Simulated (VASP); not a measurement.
Input of a VASP 6.6.1 run:

The input INCAR:

```
ALGO = Normal
EDIFF = 1E-7
ENCUT = 520
GGA = PE
ISIF = 2
ISMEAR = 0
LASPH = T
LCHARG = F
LREAL = F
LWAVE = F
NBANDS = 25
NELM = 100
PREC = Accurate
SIGMA = 0.05
```

Contents of KPOINTS:

```
k-points
0
Gamma
  4 4 4
```

The input POSCAR:

```
LiVSe3
1.0
    5.0400000000      0.0000000000      0.0000000000
    0.0000000000      5.0400000000      0.0000000000
    0.0000000000      0.0000000000      5.0400000000
Li V Se
1 1 3
Direct
    0.0000000000      0.0000000000      0.0000000000
    0.5000000000      0.5000000000      0.5000000000
    0.5000000000      0.5000000000      0.0000000000
    0.5000000000      0.0000000000      0.5000000000
    0.0000000000      0.5000000000      0.5000000000
```

Potentials or basis: VASP PAW PBE potentials, release 64 (Li_sv, V_sv, Se).

Run with:

```bash
$ cat potpaw_PBE.64/Li_sv/POTCAR potpaw_PBE.64/V_sv/POTCAR potpaw_PBE.64/Se/POTCAR > POTCAR
$ mpirun -np 1 vasp_std > vasp.out
```

(1) What does it give for the band gap on the k mesh?

Results:

(1) none (metal or under the smearing width).

Caveat: the run has no spin polarisation.

Cost: the PBE single point behind this (5 atoms in its input) took 42 s of wall time on one MPI rank of Intel Xeon Platinum 8259CL (Skylake/Cascade Lake). The host was shared, so the time is rough.
